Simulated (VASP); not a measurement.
These are PBE GGA, VASP's PBE PAW potentials (set 64) (plane waves; VASP) values and carry that method's errors.

A VASP calculation is set up with these files.

File POSCAR:
```
NbC
3.1696850
  0.0000000000   0.7071067633   0.7071067633
  0.7071067633   0.0000000000   0.7071067633
  0.7071067633   0.7071067633   0.0000000000
Nb C
1 1
Cart
  0.0000000000   0.0000000000   0.0000000000
  0.7071067633   0.7071067633   0.7071067633
```

File KPOINTS:
```
Automatic mesh
0
G
  16 16 16
0 0 0
```

INCAR:
```
SYSTEM=NbC
PREC=Accurate; ENCUT=520; LREAL=.False.
LASPH=.True.
EDIFF=1E-7; NELM=100; ALGO=Normal
LMAXMIX=4
ISMEAR=-5
GGA=PE
ISIF=2
LWAVE=.False.; LCHARG=.True.; LORBIT=11
NEDOS=601
```

POTCAR, in this order: Nb_sv C (PBE.64 set). Program: vasp_std.

**Question.** What will the output report for the number of irreducible k-points (NKPTS), largest plane-wave count, number of space-group operations, FFT grid (NGX, NGY, NGZ)?

**Answer.** 
```
Quantity                                      Result
--------------------------------------  ------------
number of irreducible k-points (NKPTS)           145
largest plane-wave count                         620
number of space-group operations                  48
FFT grid (NGX, NGY, NGZ)                24 × 24 × 24
```

The compound is NbC in the rock salt structure. It was relaxed first. The electron count is odd and the run is not spin-polarised, which forces a metal.
